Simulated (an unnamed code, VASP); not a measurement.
# Cross-check of HfO2 between VASP and the unnamed code

Wanted: the spread between two codes on one cell, functional and k mesh. Of the first pair: The structure shown is the start of the unnamed-code relaxation below; VASP solves that cell, so the two are compared at the walk's first step.

Main program and level: unnamed code; plane waves, with VASP 6.6.1 beside it; PBE.

**1. The starting structure**

The cell holds 33 atoms: 11 Hf and 22 O. Its edges and angles: a = 7.682 Å, b = 7.682 Å, c = 7.682 Å, α = 90.0°, β = 90.0°, γ = 90.0°.

**2. The unnamed code: relaxation, PBE**

The unnamed code runs on its PAW soft_1 files.

The two programs are compared at the cell with which this relaxation starts, whose forces are those of its first step.

Contents of input.yaml:

```yaml
crystal:
  lattice:
    - [7.6821721766, 0.0, 0.0]
    - [0.0, 7.6821721766, 0.0]
    - [0.0, 0.0, 7.6821721766]
  atoms:
    - { symbol: Hf, position: [0.984637, 0.779435, 0.199887] }
    - { symbol: Hf, position: [0.698367, 0.130906, 0.939268] }
    - { symbol: Hf, position: [0.322801, 0.149401, 0.290117] }
    - { symbol: Hf, position: [0.678951, 0.94875, 0.554681] }
    - { symbol: Hf, position: [0.377234, 0.539233, 0.44582] }
    - { symbol: Hf, position: [0.692821, 0.634368, 0.9533] }
    - { symbol: Hf, position: [0.307546, 0.47281, 0.944513] }
    - { symbol: Hf, position: [0.091866, 0.198346, 0.648522] }
    - { symbol: Hf, position: [0.308153, 0.955729, 0.927447] }
    - { symbol: Hf, position: [0.021059, 0.700451, 0.62873] }
    - { symbol: Hf, position: [0.863191, 0.334212, 0.331851] }
    - { symbol: O, position: [0.514987, 0.010661, 0.764458] }
    - { symbol: O, position: [0.488457, 0.084728, 0.102984] }
    - { symbol: O, position: [0.146662, 0.931436, 0.709897] }
    - { symbol: O, position: [0.796509, 0.889457, 0.045604] }
    - { symbol: O, position: [0.767669, 0.723534, 0.713832] }
    - { symbol: O, position: [0.202176, 0.230889, 0.897437] }
    - { symbol: O, position: [0.186779, 0.947559, 0.15959] }
    - { symbol: O, position: [0.502846, 0.769551, 0.448955] }
    - { symbol: O, position: [0.776142, 0.571358, 0.214282] }
    - { symbol: O, position: [0.348301, 0.413716, 0.210279] }
    - { symbol: O, position: [0.42908, 0.713599, 0.976274] }
    - { symbol: O, position: [0.956205, 0.42596, 0.575302] }
    - { symbol: O, position: [0.87232, 0.255528, 0.080827] }
    - { symbol: O, position: [0.063864, 0.632405, 0.988362] }
    - { symbol: O, position: [0.062456, 0.169234, 0.375209] }
    - { symbol: O, position: [0.847915, 0.107441, 0.714897] }
    - { symbol: O, position: [0.654834, 0.186055, 0.403438] }
    - { symbol: O, position: [0.571027, 0.397895, 0.904428] }
    - { symbol: O, position: [0.25339, 0.572779, 0.687838] }
    - { symbol: O, position: [0.130929, 0.63286, 0.381387] }
    - { symbol: O, position: [0.900948, 0.856708, 0.440942] }
    - { symbol: O, position: [0.335448, 0.281992, 0.535889] }
  symmetry: { detect: false }
kpoints:
  mp_grid: { grid: [2, 2, 2] }
scf:
  occupations: { method: fermi_dirac, width: 0.05 }
hamiltonian:
  xc: pbe
  pseudopotentials: { kind: paw, paw: { folder: soft_1 } }
output:
  forces: true
  stress: true
relax:
  f_tol: 0.04
  max_steps: 150
  escape_saddle: false
  cell: { stress_tol: 0.4, fix: [] }
```

Launch:

```
$ dft run input.yaml --threads 4 --pin off --max-ram 16384MiB --backend cpu --events-out ev --progress --plain --runs-dir out
```

Numbers of over 12 decimals in the logs are rounded to 6 here.

Log:

```text
Engine: dft, aarch64-unknown-linux-gnu
Pseudopotentials: kind: paw
Pseudopotential: Hf, paw, valence charge 26, recommended cutoff 420 eV (normal), soft_1/Hf.paw
Pseudopotential: O, paw, valence charge 6, recommended cutoff 420 eV (normal), soft_1/O.paw
Functional definition: PBE
  parameter kappa = 0.804
  parameter beta = 0.066725
  exchange = pbe_x(kappa = kappa, mu = beta*pi^2/3)
  correlation = pbe_c(beta = beta)
Crystal: 33 atoms, lattice volume = 453.369 Å³
Basis set: ecut = 420 eV, 8829 PW (Γ), exchange–correlation on 108×108×108 points (8 copies of the dense FFT grid, shifted against one another)
Bands: 251, of which v1, the nominal top of the filled ones, is band 209 counted from 1 (208 counted from 0)
Symmetry: 1 space group operations
k-points: 8
Non-local potential: Hf, projectors of the file, l = 0: 3, l = 1: 2, l = 2: 2, l = 3: 3
Non-local potential: O, projectors of the file, l = 0: 2, l = 1: 2, l = 2: 1
PAW form: soft (Blöchl's): semilocal exchange-correlation on the pseudo side does not see the compensation charge
PAW one-centre angular grid: Hf, 590 points (default); XC on 64 Gauss nodes
PAW one-centre angular grid: O, 110 points (default); XC on 64 Gauss nodes
Initial density: superposition of atomic densities (chi_scale 0.1, normalization cell, long waves kept (reshape's long-wave potential 0.06 eV rms))
Initial wavefunctions: pseudopotential atomic-orbital guess
Functional: x = pbe(κ = 0.804, μ = 0.219515), c = pbe(β = 0.066725)
SCF iter   1: F=—  HF=-185488.771868 eV  |F-HF|=—  |Δ(HF+E_count)|=         —  Δρ=8.44e-2  dr2=2.95e1  ethr=3.10e-3  ⟨swp⟩=5.0  Hψ=6189  notcnv=0  defer=110
preconditioner: auto → Resta (q_TF=auto, 2.692 Å⁻¹)  ε∞=4.5  [insulator: Δε(μ)=2.777 eV  Ē_g=18.600 eV  σ=0.050 eV  W_gap=1.00  n_scr=146 (ndim 8)  ℏωp=34.7 eV  f_vac=0.057  D(μ)=0.00/eV (n_scr^D=0)  ε∞_Penn≈4.5]
SCF iter   2: F=—  HF=-185482.108295 eV  |F-HF|=—  |Δ(HF+E_count)|=    6.66e0  Δρ=4.01e-2  dr2=7.72e0  ethr=3.10e-3  ⟨swp⟩=2.5  Hψ=4005  notcnv=0  defer=289
SCF iter   3: F=—  HF=-185480.175815 eV  |F-HF|=—  |Δ(HF+E_count)|=    1.93e0  Δρ=2.34e-2  dr2=2.42e0  ethr=1.85e-3  ⟨swp⟩=2.5  Hψ=3000  notcnv=0  defer=289
SCF iter   4: F=—  HF=-185479.702098 eV  |F-HF|=—  |Δ(HF+E_count)|=   4.74e-1  Δρ=7.30e-3  dr2=1.93e-1  ethr=5.79e-4  ⟨swp⟩=3.1  Hψ=3996  notcnv=0  defer=288
SCF iter   5: F=—  HF=-185479.826998 eV  |F-HF|=—  |Δ(HF+E_count)|=   1.25e-1  Δρ=5.68e-3  dr2=1.27e-1  ethr=4.62e-5  ⟨swp⟩=2.0  Hψ=3484  notcnv=0  defer=288
SCF iter   6: F=—  HF=-185479.802932 eV  |F-HF|=—  |Δ(HF+E_count)|=   2.41e-2  Δρ=1.24e-3  dr2=7.55e-3  ethr=3.03e-5  ⟨swp⟩=2.0  Hψ=3088  notcnv=0  defer=288
SCF iter   7: F=—  HF=-185479.810130 eV  |F-HF|=—  |Δ(HF+E_count)|=   7.20e-3  Δρ=6.80e-4  dr2=2.08e-3  ethr=1.81e-6  ⟨swp⟩=2.0  Hψ=3392  notcnv=0  defer=288
SCF iter   8: F=—  HF=-185479.811739 eV  |F-HF|=—  |Δ(HF+E_count)|=   1.61e-3  Δρ=3.44e-4  dr2=5.64e-4  ethr=4.96e-7  ⟨swp⟩=2.0  Hψ=3392  notcnv=0  defer=288
SCF iter   9: F=—  HF=-185479.811676 eV  |F-HF|=—  |Δ(HF+E_count)|=   6.28e-5  Δρ=9.11e-5  dr2=5.30e-5  ethr=1.35e-7  ⟨swp⟩=2.0  Hψ=3392  notcnv=0  defer=288
SCF iter  10: F=—  HF=-185479.812646 eV  |F-HF|=—  |Δ(HF+E_count)|=   9.70e-4  Δρ=7.79e-5  dr2=2.48e-5  ethr=1.27e-8  ⟨swp⟩=2.1  Hψ=3660  notcnv=0  defer=288
SCF iter  11: F=—  HF=-185479.812647 eV  |F-HF|=—  |Δ(HF+E_count)|=   9.72e-7  Δρ=2.69e-5  dr2=3.51e-6  ethr=5.94e-9  ⟨swp⟩=2.0  Hψ=3384  notcnv=0  defer=288
SCF iter  12: F=—  HF=-185479.812651 eV  |F-HF|=—  |Δ(HF+E_count)|=   3.69e-6  Δρ=1.06e-5  dr2=6.22e-7  ethr=8.39e-10  ⟨swp⟩=2.2  Hψ=3378  notcnv=0  defer=288
SCF iter  13: F=—  HF=-185479.812651 eV  |F-HF|=—  |Δ(HF+E_count)|=   6.40e-7  Δρ=6.92e-6  dr2=2.15e-7  ethr=1.49e-10  ⟨swp⟩=2.1  Hψ=3085  notcnv=0  defer=288
SCF iter  14: F=-185479.812652 eV  HF=-185479.812652 eV  |F-HF|=1.01e-8  |Δ(HF+E_count)|=   9.19e-8  Δρ=3.11e-6  dr2=3.98e-8  ethr=2.39e-11  ⟨swp⟩=5.6  Hψ=8093  notcnv=0
SCF 1 converged in 14 iterations: F = -185479.812652 eV  dr2 = 3.98e-8
  greatest PAW one-centre occupation: 0.999 electrons in one spin orbital (limit 2), on the Hf atom at site 6 (counted from 0), in its partial waves of l = 0
relax step   1: F+E_penalty+E_count = -185479.81265155 eV  Δ(F+E_penalty+E_count) = +0.000e0 eV  max|allowed force component| = 1.802e0 eV/Å  Δτ_max = 0.0000 Å  P = -3.607 GPa  Ω = 453.369 Å³  (14 SCF iters, dr2 threshold 1.00e-7 eV, accepted)
[...]
relax step   5: F+E_penalty+E_count = -185481.79989529 eV  Δ(F+E_penalty+E_count) = -1.443e-2 eV  max|allowed force component| = 3.824e-2 eV/Å  Δτ_max = 0.0680 Å  P = +0.036 GPa  Ω = 447.103 Å³  energy of the carried Pulay correction = +1.612e-2 eV  (7 SCF iters, dr2 threshold 1.92e-6 eV, accepted)
[...]
relax step   6: F+E_penalty+E_count = -185481.80246437 eV  Δ(F+E_penalty+E_count) = -2.569e-3 eV  max|allowed force component| = 3.791e-2 eV/Å  Δτ_max = 0.0000 Å  P = +0.039 GPa  Ω = 447.103 Å³  stress off target by 2.45e-1 GPa  SCF on the basis re-selected at this cell (its energy is not comparable with the rows above)  (6 SCF iters)
basis re-selected at this cell: Δ(F+E_penalty+E_count) = -2.569e-3 eV, ΔP = +0.002 GPa vs the last step (what re-selecting the basis moved, of the pressure what is left beyond the Pulay correction that the steps carried, after the strain that the cell walked since its last selection, with what the two solves' SCF thresholds leave and, on support functions, any second-order correction that the steps lacked; it is no measure of the basis error at this ecutwfc). The dense FFT grid was sized anew with the basis: this SCF ran on 54×50×54 points, the steps before it on 54×54×54, so part of this shift can come from that change (see relax.cell in the input reference). [rest of the remark cut]
SCF converged after 6 iterations
Free energy (F): -185481.802464 eV
Harris-Foulkes:  -185481.802464 eV  (|F-HF|=5.62e-9)
Internal energy: -185481.802464 eV  (E = F + TS)
E sigma→0 (E₀):  -185481.802464 eV
Fermi energy:    12.114752 eV
--- Per-component energies (eV) ---
  E_band       = -1635.156640
  E_kinetic    = 8151.434784
  E_local      = -91007.763412  (includes V_loc(G=0)·N_el)
  E_nonlocal   = 1854.245025
  E_hartree    = 42908.642956
  E_xc         = -4498.180579
  E_vxc        = -4800.671722  (∫ρ·V_xc dr)
  E_paw        = -88278.589791  (= ΣΔE_a)
  E_vpaw       = -1649.704438  (= ΣTr[D̂ρ^β])
  E_aug_tail   = 0.017436  (compensation charges beyond the density's cutoff)
  E_ewald      = -54611.608883
  E_smearing   = -0.000000  (= −TS)
  E_closure    = -0.000000  (closes the sum)
  Σ components = -185481.802464   (vs F -185481.802464, Δ=0.00e0)
--- Forces (eV/Å), atoms counted from 1 ---
  atom   1  Hf     0.00693221     0.00056807     0.00792965
  atom   2  Hf    -0.02517517     0.01502610    -0.00159249
  atom   3  Hf    -0.00550463     0.02176386     0.00430445
  atom   4  Hf    -0.00029969    -0.02550307    -0.01128518
  atom   5  Hf    -0.00419864    -0.00931183     0.01679809
  atom   6  Hf    -0.03791205    -0.01391871    -0.02316874
  atom   7  Hf     0.00266823     0.00431509    -0.00261899
  atom   8  Hf    -0.00334514     0.00832813    -0.02288540
  atom   9  Hf    -0.01231482    -0.01829388     0.00585495
  atom  10  Hf     0.00275181    -0.02429987     0.00512345
  atom  11  Hf     0.00833579    -0.00535567     0.01378975
  atom  12  O      0.01861113     0.00931978     0.00136372
  atom  13  O     -0.00823987    -0.00634517     0.00425667
  atom  14  O      0.00760042     0.00019909     0.01116255
  atom  15  O      0.02346359     0.00779209     0.00432089
  atom  16  O      0.01247212    -0.01249540     0.03478915
  atom  17  O      0.01494099     0.01193622     0.00979432
  atom  18  O     -0.00696963    -0.01884609    -0.01042098
  atom  19  O      0.01192768     0.02145442    -0.00200229
  atom  20  O     -0.00861754     0.01610395    -0.01584251
  atom  21  O      0.00255846    -0.01411723    -0.01478697
  atom  22  O      0.00289859    -0.00727752    -0.00925402
  atom  23  O      0.00575757    -0.00649076    -0.00203438
  atom  24  O      0.01473552     0.00197728    -0.00970615
  atom  25  O     -0.00211514     0.01932335    -0.00831503
  atom  26  O     -0.00395267     0.00194011     0.00542655
  atom  27  O     -0.01131687     0.00167271    -0.00746968
  atom  28  O     -0.00619865    -0.00696181     0.01139840
  atom  29  O      0.01571278     0.02743285     0.00445415
  atom  30  O      0.00493085     0.00490370     0.00662224
  atom  31  O     -0.00564393     0.00429124    -0.00919907
  atom  32  O     -0.01433285     0.00642984     0.01126366
  atom  33  O     -0.00016410    -0.01561644    -0.00802961
  max |Σ_I F_I| component: 5.56e-5 eV/Å
--- Stress (GPa, compression-positive) ---
        0.060394      -0.031696      -0.085987
       -0.031696      -0.126615       0.075556
       -0.085987       0.075556       0.182652
  P = ⅓ Tr σ = 0.0388 GPa (0.388 kbar)
--- Relaxed structure (5 steps of the walk, 5 accepted, 1 SCFs on fresh bases) ---
  F+E_penalty+E_count = -185481.80246437 eV   max|allowed force component| = 3.791e-2 eV/Å   (the final SCF, on the basis selected at the relaxed cell)
  cell:  # Å, volume = 447.1026 Å³
    - [7.732853, -0.028810, -0.080682]
    - [-0.028810, 7.412567, 0.167348]
    - [-0.080682, 0.167348, 7.804794]
  atoms:
    - { symbol: Hf, position: [0.986491, 0.795405, 0.200987] }
    - { symbol: Hf, position: [0.693717, 0.142271, 0.932632] }
    - { symbol: Hf, position: [0.343009, 0.148683, 0.296841] }
    - { symbol: Hf, position: [0.668895, 0.937873, 0.565716] }
    - { symbol: Hf, position: [0.359432, 0.544940, 0.453211] }
    - { symbol: Hf, position: [0.692504, 0.637942, 0.970086] }
    - { symbol: Hf, position: [0.301322, 0.477513, 0.948029] }
    - { symbol: Hf, position: [0.086464, 0.201999, 0.645891] }
    - { symbol: Hf, position: [0.306811, 0.945110, 0.924377] }
    - { symbol: Hf, position: [0.016092, 0.692217, 0.626191] }
    - { symbol: Hf, position: [0.847335, 0.314998, 0.323212] }
    - { symbol: O, position: [0.517386, -0.00700917, 0.767601] }
    - { symbol: O, position: [0.479524, 0.090756, 0.082785] }
    - { symbol: O, position: [0.148290, 0.929490, 0.703079] }
    - { symbol: O, position: [0.790709, 0.890763, 0.043950] }
    - { symbol: O, position: [0.779185, 0.716482, 0.735734] }
    - { symbol: O, position: [0.209497, 0.229290, 0.878760] }
    - { symbol: O, position: [0.190434, 0.963965, 0.161112] }
    - { symbol: O, position: [0.502657, 0.768197, 0.451239] }
    - { symbol: O, position: [0.805128, 0.569177, 0.207725] }
    - { symbol: O, position: [0.343804, 0.408321, 0.213430] }
    - { symbol: O, position: [0.449407, 0.713683, 0.994890] }
    - { symbol: O, position: [0.936988, 0.428745, 0.566995] }
    - { symbol: O, position: [0.866461, 0.256286, 0.081302] }
    - { symbol: O, position: [0.101717, 0.659748, 0.987695] }
    - { symbol: O, position: [0.065757, 0.174569, 0.378681] }
    - { symbol: O, position: [0.837323, 0.112502, 0.713140] }
    - { symbol: O, position: [0.636135, 0.160393, 0.390343] }
    - { symbol: O, position: [0.568450, 0.403499, 0.901399] }
    - { symbol: O, position: [0.257929, 0.566192, 0.693490] }
    - { symbol: O, position: [0.141013, 0.654144, 0.384034] }
    - { symbol: O, position: [0.886250, 0.850359, 0.440389] }
    - { symbol: O, position: [0.339454, 0.270484, 0.531298] }
```

Wall time 2.6 min (4 threads of Arm Neoverse V1, shared host); peak memory 2.5 GiB.

In the SCF lines HF is the Harris–Foulkes energy and dr2 the Hartree energy of the density residual, in eV; the loop may stop once dr2 is under the threshold and the program's other checks hold. Hψ counts applications of the Hamiltonian.

**3. VASP: single point, PBE, start cell, pair 1**

The same cell, functional, mesh and smearing now go to VASP, with its own data sets.

Lines of VASP's logs that name or quote its potential files are left out.

Contents of INCAR:

```
SYSTEM = HfO2
PREC = Accurate
ENCUT = 520
EDIFF = 1E-06
NELM = 120
ISMEAR = -1
SIGMA = 0.05
LREAL = Auto
ALGO = Normal
GGA = PE
NBANDS = 144
LASPH = .TRUE.
LORBIT = 11
LWAVE = .FALSE.
LCHARG = .FALSE.
ISIF = 2
GGA_COMPAT = .FALSE.
EFERMI = MIDGAP
KPAR = 4
```

Contents of POSCAR:

```
HfO2
1.0
    7.6821720000      0.0000000000      0.0000000000
    0.0000000000      7.6821720000      0.0000000000
    0.0000000000      0.0000000000      7.6821720000
Hf O
11 22
Direct
    0.9846370271      0.7794350348      0.1998869591
    0.6983670764      0.1309059469      0.9392679570
    0.3228010255      0.1494009767      0.2901170398
    0.6789509529      0.9487500410      0.5546810199
    0.3772340687      0.5392330450      0.4458200103
    0.6928209886      0.6343679886      0.9533000563
    0.3075459649      0.4728100334      0.9445129581
    0.0918659462      0.1983459886      0.6485220586
    0.3081529547      0.9557290568      0.9274470814
    0.0210590182      0.7004509922      0.6287299998
    0.8631910350      0.3342119911      0.3318510702
    0.5149870375      0.0106610474      0.7644580205
    0.4884570405      0.0847279910      0.1029840259
    0.1466620378      0.9314360574      0.7098970187
    0.7965089821      0.8894570442      0.0456040297
    0.7676689613      0.7235340474      0.7138319736
    0.2021760252      0.2308889986      0.8974370790
    0.1867789474      0.9475589716      0.1595900222
    0.5028460701      0.7695509812      0.4489550611
    0.7761419557      0.5713580743      0.2142819765
    0.3483009753      0.4137160688      0.2102789419
    0.4290799529      0.7135989665      0.9762740277
    0.9562049639      0.4259600019      0.5753020109
    0.8723199637      0.2555279939      0.0808270109
    0.0638639697      0.6324050021      0.9883620153
    0.0624560346      0.1692340395      0.3752089904
    0.8479150167      0.1074409685      0.7148970369
    0.6548340756      0.1860550636      0.4034379860
    0.5710270481      0.3978950224      0.9044280706
    0.2533900569      0.5727790266      0.6878380229
    0.1309289873      0.6328599516      0.3813870608
    0.9009480652      0.8567079727      0.4409419628
    0.3354479697      0.2819919939      0.5358890689
```

Contents of KPOINTS:

```
Automatic mesh
0
Gamma
2 2 2
0 0 0
```

PAW data sets: Hf_pv and O (PBE family, release 64).

Launch:

```
$ mpirun -np 4 vasp_std
```

Log:

```text
[banner, memory and clock lines left out]
running    4 mpi-ranks, on    1 nodes
[...]
LDA part: xc-table for (Slater+PW92), standard interpolation
 POSCAR, INCAR and KPOINTS ok, starting setup
[...]
entering main loop
       N       E                     dE             d eps       ncg     rms          rms(c)
DAV:   1     0.174509538304E+04    0.17451E+04   -0.13578E+05  2320   0.164E+03
DAV:   2    -0.247226310729E+03   -0.19923E+04   -0.19250E+04  2832   0.435E+02
DAV:   3    -0.388264688327E+03   -0.14104E+03   -0.14024E+03  2576   0.105E+02
DAV:   4    -0.391650319567E+03   -0.33856E+01   -0.33744E+01  2816   0.167E+01
[...]
DAV:  15    -0.327455738288E+03   -0.29594E-04   -0.42299E-05  2640   0.192E-02    0.490E-02
DAV:  16    -0.327455743846E+03   -0.55579E-05   -0.10952E-05  2360   0.110E-02    0.104E-02
DAV:  17    -0.327455744751E+03   -0.90539E-06   -0.32042E-06  2224   0.520E-03
   1 F= -.32745574E+03 E0= -.32745574E+03  d E =-.869707E-13
```

Parts of OUTCAR (step 3):

```text
  Total      -13.8651726    -26.9316477     -9.8465058     -1.4771650      7.9637674     -6.3463973
  in kB      -48.9986127    -95.1746805    -34.7969070     -5.2202045     28.1434330    -22.4277529
  external PRESSURE =     -59.6567334 kB  Pullay stress =       0.0000000 kB

 POSITION                                       TOTAL-FORCE (eV/Angst)
 -----------------------------------------------------------------------------------
      7.56415      5.98775      1.53557        -0.343754     -0.525596     -0.413694
      5.36498      1.00564      7.21562         1.278661      0.451361      0.883398
      2.47981      1.14772      2.22873         0.438626      1.651419      0.993627
      5.21582      7.28846      4.26116        -1.020811      0.153743     -0.383498
      2.89798      4.14248      3.42487        -1.920913      1.508463      0.653851
      5.32237      4.87332      7.32342        -0.425790      0.480232      1.249593
      2.36262      3.63221      7.25591        -1.056370      0.604436     -0.509061
      0.70573      1.52373      4.98206        -0.374031      0.719440      0.447902
      2.36728      7.34207      7.12481         0.725114     -0.472596     -1.260641
      0.16178      5.38098      4.83001         0.461706     -0.905799     -0.368835
      6.63118      2.56747      2.54934        -1.735311     -0.037764     -1.218432
      3.95622      0.08190      5.87270         0.406061     -0.195235      0.037853
      3.75241      0.65090      0.79114        -0.728710     -0.200350     -0.845615
      1.12668      7.15545      5.45355         0.375748      0.007100      0.195397
[...]
-----------------------------------------------------------------------------------
    total drift:                                0.011744      0.003894      0.002536

  FREE ENERGIE OF THE ION-ELECTRON SYSTEM (eV)
  ---------------------------------------------------
  free  energy   TOTEN  =      -327.4557447513 eV

  energy  without entropy=     -327.4557447513  energy(sigma->0) =     -327.45574475

[... 3 further parts left out ...]
[key lines of the parts left out:]
E-fermi :   3.3804
```

The run ends at a pressure of -5.97 GPa, with forces up to 2.5 eV/Å.

**4. Comparison**

Known differences besides the potentials themselves: the data sets hold 418 valence electrons in the unnamed code (on its PAW soft_1 files) and 242 in VASP; the cutoff is 420 eV in the unnamed code and 520 eV in VASP (PREC = Accurate, projectors in real space). Total energies have different zeros and are not compared.

Forces on 9 of the 33 atoms, those with the largest forces and the largest differences (eV/Å; atoms numbered as in POSCAR):

```csv
atom,"unnamed code x, y, z","VASP x, y, z"
Hf2,"1.298, 0.501, 0.878","1.279, 0.451, 0.883"
Hf3,"0.498, 1.613, 1.077","0.439, 1.651, 0.994"
Hf5,"-1.760, 1.525, 0.646","-1.921, 1.508, 0.654"
Hf6,"-0.378, 0.446, 1.242","-0.426, 0.480, 1.250"
Hf9,"0.649, -0.520, -1.315","0.725, -0.473, -1.261"
Hf11,"-1.802, 0.022, -1.193","-1.735, -0.038, -1.218"
O22,"1.638, 0.095, -0.037","1.627, 0.035, -0.091"
O24,"-0.382, 0.056, 0.194","-0.507, 0.023, 0.247"
O33,"0.042, -0.892, -0.932","-0.057, -0.862, -1.036"
```

The forces differ by 52 meV/Å r.m.s., which is 7.7 % of the r.m.s. force of 0.678 eV/Å (both taken over all components).

**5. The unnamed code: relaxation, PBE**

This run makes the geometry at which the two programs are then compared. The cell compared in this pair holds 447.10 Å³, against 453.37 Å³ for the pair before.

The structure compared here is the end of the unnamed-code relaxation.

This is the run of step 2 again, met here at its other cell.

(Continued in part 2 of 2.)

[Lines on the potential files, build, host, timing and source positions are cut from VASP's logs without a mark.]

[Logs are printed without paths, hosts, clocks, repeated set-up lines and the standing remarks that a program may print on its own settings, such as how far it seeks lower states.]

[Hosts, paths, dates, database ids (printed as entryN), source tags and the programs' standing remarks are cut or masked in the printed files.]

[VASP runs that did not converge can be left out without a line of their own.]
